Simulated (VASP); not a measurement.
Method: PBEsol GGA, VASP's PBE PAW potentials (set 64) (plane waves; VASP 6.6.1).

VASP input:

### KPOINTS
```
Regular mesh
0
G
  9 9 9
0 0 0
```

POSCAR:
```
GaAs
1.0
  0.0000000000   2.6603532131   2.6603532131
  2.6603532131   0.0000000000   2.6603532131
  2.6603532131   2.6603532131   0.0000000000
Ga As
1 1
Direct
  0.0000000000   0.0000000000   0.0000000000
  0.2500000000   0.2500000000   0.2500000000
```

INCAR:
```
EDIFFG  =  -0.02
LREAL  =  .False.   # projection in real space or not
EDIFF  =  1E-6
LASPH  =  .True.   # aspherical one-centre terms
SYSTEM  =  GaAs
IBRION  =  2   # conjugate gradients
SIGMA  =  0.05
LMAXMIX  =  4
LCHARG  =  .False.
ISMEAR  =  0
PREC  =  Accurate
ISIF  =  3   # ions, shape and volume
ALGO  =  Normal   # blocked Davidson
NSW  =  40   # most ionic steps
ENCUT  =  500   # plane-wave cut-off (eV)
PSTRESS  =  300   # kbar
LWAVE  =  .False.
GGA  =  PS   # PBEsol
NELM  =  100
```

POTCAR, in this order: Ga_d As (PBE.64 set). Program: vasp_std.

Output of the run:

File OUTCAR:
```
 ion  position               nearest neighbor table
   1  0.000  0.000  0.000-   2 2.30   2 2.30   2 2.30   2 2.30
   2  0.250  0.250  0.250-   1 2.30   1 2.30   1 2.30   1 2.30
  LATTYP: Found a face centered cubic cell.
 ALAT       =     5.3207064262
 Subroutine PRICEL returns:
 Original cell was already a primitive cell.
 Subroutine GETGRP returns: Found 24 space group operations
The static configuration has the point symmetry T_d .
The dynamic configuration has the point symmetry T_d .
 Subroutine INISYM returns: Found 24 space group operations
 Subroutine IBZKPT returns following result:
 Found     35 irreducible k-points:

 Following reciprocal coordinates:
            Coordinates               Weight
  0.000000  0.000000  0.000000      1.000000
  0.111111  0.000000  0.000000      8.000000
  0.222222  0.000000  0.000000      8.000000
  0.333333  0.000000  0.000000      8.000000
  0.444444  0.000000  0.000000      8.000000
  0.111111  0.111111  0.000000      6.000000
  0.222222  0.111111  0.000000     24.000000
  0.333333  0.111111  0.000000     24.000000
  0.444444  0.111111  0.000000     24.000000
 -0.444444  0.111111  0.000000     24.000000
 -0.333333  0.111111  0.000000     24.000000
 -0.222222  0.111111  0.000000     24.000000
 -0.111111  0.111111  0.000000     12.000000
  0.222222  0.222222  0.000000      6.000000
  0.333333  0.222222  0.000000     24.000000
  0.444444  0.222222  0.000000     24.000000
 -0.444444  0.222222  0.000000     24.000000
 -0.333333  0.222222  0.000000     24.000000
 -0.222222  0.222222  0.000000     12.000000
  0.333333  0.333333  0.000000      6.000000
  0.444444  0.333333  0.000000     24.000000
 -0.444444  0.333333  0.000000     24.000000
 -0.333333  0.333333  0.000000     12.000000
  0.444444  0.444444  0.000000      6.000000
...
```

File OSZICAR:
```
       N       E                     dE             d eps       ncg     rms          rms(c)
DAV:   1     0.802964984034E+02    0.80296E+02   -0.92602E+03   926   0.202E+03
DAV:   2    -0.285436293748E+01   -0.83151E+02   -0.80133E+02  1000   0.328E+02
DAV:   3    -0.885697324076E+01   -0.60026E+01   -0.59116E+01  1110   0.752E+01
DAV:   4    -0.895103863115E+01   -0.94065E-01   -0.94034E-01  1090   0.103E+01
DAV:   5    -0.895248917058E+01   -0.14505E-02   -0.14505E-02  1085   0.114E+00    0.365E+00
DAV:   6    -0.873949377314E+01    0.21300E+00   -0.29404E-01  1445   0.141E+01    0.220E+00
DAV:   7    -0.868661776537E+01    0.52876E-01   -0.10663E-01  1316   0.350E+00    0.569E-01
DAV:   8    -0.868478389749E+01    0.18339E-02   -0.12593E-02  1060   0.170E+00    0.190E-01
DAV:   9    -0.868488114844E+01   -0.97251E-04   -0.93788E-04  1110   0.366E-01    0.378E-02
DAV:  10    -0.868489538612E+01   -0.14238E-04   -0.80570E-05  1180   0.137E-01    0.193E-02
DAV:  11    -0.868490952098E+01   -0.14135E-04   -0.19249E-05  1025   0.550E-02    0.416E-03
DAV:  12    -0.868490950164E+01    0.19347E-07   -0.88003E-07   730   0.181E-02
   1 F= -.16337819E+01 E0= -.16337819E+01  d E =-.163378E+01
       N       E                     dE             d eps       ncg     rms          rms(c)
DAV:   1    -0.126805624406E+02   -0.39957E+01   -0.55128E+01  1195   0.152E+02    0.146E+01
DAV:   2    -0.823865135066E+01    0.44419E+01   -0.12516E+01  1155   0.167E+02    0.523E+00
DAV:   3    -0.750374749670E+01    0.73490E+00   -0.54956E-01  1027   0.871E+00    0.241E+00
DAV:   4    -0.731608384564E+01    0.18766E+00   -0.89040E-02  1247   0.369E+00    0.718E-01
DAV:   5    -0.730959554263E+01    0.64883E-02   -0.13203E-02  1374   0.202E+00    0.247E-01
DAV:   6    -0.730767328270E+01    0.19223E-02   -0.23413E-03  1002   0.603E-01    0.414E-02
DAV:   7    -0.730767962680E+01   -0.63441E-05   -0.11340E-04  1139   0.190E-01    0.118E-02
DAV:   8    -0.730768056505E+01   -0.93825E-06   -0.89440E-06  1370   0.842E-02
   2 F= -.13996413E+01 E0= -.13996413E+01  d E =0.234141E+00
       N       E                     dE             d eps       ncg     rms          rms(c)
DAV:   1    -0.104910967477E+02   -0.31834E+01   -0.30096E+01  1195   0.160E+02    0.827E+00
DAV:   2    -0.886127309314E+01    0.16298E+01   -0.24173E+00  1150   0.365E+01    0.396E+00
DAV:   3    -0.840661968227E+01    0.45465E+00   -0.66055E-01  1205   0.206E+01    0.677E-01
DAV:   4    -0.836722072717E+01    0.39399E-01   -0.88573E-02  1090   0.697E+00    0.285E-01
DAV:   5    -0.836461734868E+01    0.26034E-02   -0.92824E-03  1121   0.247E+00    0.161E-01
DAV:   6    -0.836377303496E+01    0.84431E-03   -0.24014E-03  1115   0.116E+00    0.464E-02
DAV:   7    -0.836365532875E+01    0.11771E-03   -0.64082E-04  1200   0.734E-01    0.148E-02
DAV:   8    -0.836366623713E+01   -0.10908E-04   -0.10037E-04  1010   0.128E-01    0.171E-02
DAV:   9    -0.836366622623E+01    0.10898E-07   -0.32689E-06   975   0.212E-02
   3 F= -.17056070E+01 E0= -.17056070E+01  d E =-.718251E-01
       N       E                     dE             d eps       ncg     rms          rms(c)
DAV:   1    -0.835391942316E+01    0.97468E-02   -0.46499E-03  1205   0.167E+00    0.112E-01
DAV:   2    -0.835363085051E+01    0.28857E-03   -0.51703E-04  1150   0.705E-01    0.499E-02
DAV:   3    -0.835356259157E+01    0.68259E-04   -0.66972E-05  1210   0.216E-01    0.122E-02
DAV:   4    -0.835355553571E+01    0.70559E-05   -0.86722E-06  1153   0.469E-02    0.326E-03
DAV:   5    -0.835355506806E+01    0.46766E-06   -0.28168E-07   455   0.904E-03
   4 F= -.17057028E+01 E0= -.17057028E+01  d E =-.719209E-01
```

OUTCAR:
```
------------------------ aborting loop because EDIFF is reached ----------------------------------------
  FORCE on cell =-STRESS in cart. coord.  units (eV):
  Direction    XX          YY          ZZ          XY          YZ          ZX
  --------------------------------------------------------------------------------------
  Total        6.6376588      6.6376588      6.6376588      0.0000000      0.0000000      0.0000000
  in kB      299.5399973    299.5399973    299.5399973      0.0000000      0.0000000      0.0000000
  external PRESSURE =      -0.4600027 kB  Pullay stress =     300.0000000 kB
  volume of cell :       35.50
      direct lattice vectors                 reciprocal lattice vectors
    -0.000000000  2.608636484  2.608636484    -0.191671014  0.191671014  0.191671014
     2.608636484 -0.000000000  2.608636484     0.191671014 -0.191671014  0.191671014
     2.608636484  2.608636484 -0.000000000     0.191671014  0.191671014 -0.191671014
  FREE ENERGIE OF THE ION-ELECTRON SYSTEM (eV)
  ---------------------------------------------------
  free  energy   TOTEN  =        -8.3535550681 eV

  energy  without entropy=       -8.3535550681  energy(sigma->0) =       -8.35355507
  enthalpy is  TOTEN    =        -1.7057027972 eV   P V=        6.6478522709

 reached required accuracy - stopping structural energy minimisation
```
(Selected blocks of OUTCAR.)

### CONTCAR
```
GaAs
   1.00000000000000
    -0.0000000000000000    2.6086364841592244    2.6086364841592244
     2.6086364841592244   -0.0000000000000000    2.6086364841592244
     2.6086364841592244    2.6086364841592244   -0.0000000000000000
  Ga              As
     1     1
Direct
     0.0000000000000000    0.0000000000000000    0.0000000000000000
     0.2500000000000000    0.2500000000000000    0.2500000000000000
```

Energy and stress use the plane-wave basis of the starting cell.

The compound is GaAs in the zinc blende structure. This run relaxes it under an external pressure of 30 GPa. Symmetry was kept, so distortions that lower it aren't found. Zinc blende is not the stable phase at this pressure: real GaAs has by then changed to a denser, metallic structure, which this run can't reach.
